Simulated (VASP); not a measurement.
A run of VASP 6.6.1 is set up as follows.

Contents of INCAR:

```
  PREC = Accurate
  ENCUT = 600
  EDIFF = 1E-6
  ISMEAR = 0
  SIGMA = 0.1
  LREAL = False
  LASPH = True
  NELM = 60
  ALGO = Normal
  ISIF = 3
  LWAVE = False
  LCHARG = False
  GGA = PE
  IBRION = 2
  NSW = 90
  EDIFFG = -0.04
```

File KPOINTS:

```
Automatic mesh
0
Gamma
  6 6 2
```

The input POSCAR:

```
SrSc
1.0
    3.9199827661      0.0000000000      0.0000000000
   -1.9599913831      3.3948046578      0.0000000000
    0.0000000000      0.0000000000     10.4280653792
Sr Sc
2 2
Direct
    0.3333333333      0.6666666667      0.2500000000
    0.6666666667      0.3333333333      0.7500000000
    0.3333333333      0.6666666667      0.7500000000
    0.6666666667      0.3333333333      0.2500000000
```

Potentials or basis: VASP PAW PBE potentials, release 64 (Sr_sv, Sc_sv).

Run with:

```sh
$ cat potpaw_PBE.64/Sr_sv/POTCAR potpaw_PBE.64/Sc_sv/POTCAR > POTCAR
$ mpirun -np 1 vasp_std > vasp.out
```

(1) Predict the relaxed volume.

(2) Estimate the relaxed cell.

(3) Estimate the space group after relaxing (to 0.1 Å).

(4) Predict the band gap on the k mesh.

Answers

(1) 52.56 Å³/atom.

(2) a = 6.042 Å, b = 6.042 Å, c = 6.649 Å, α = 90.00°, β = 90.00°, γ = 120.00°.

(3) P6_3/mmc (No. 194).

(4) zero (bands 21 and 22 overlap by 0.54 eV).

Caveat: the volume moved by over 15 % at a fixed basis, so the end points are rough; the highest band is partly filled, so the run has too few bands.

Time and hardware: the PBE cell relaxation behind this (4 atoms in its input) took 28 min of wall time on one MPI rank of Intel Xeon Platinum 8375C (Ice Lake). The host was shared with other jobs, which can slow a run.
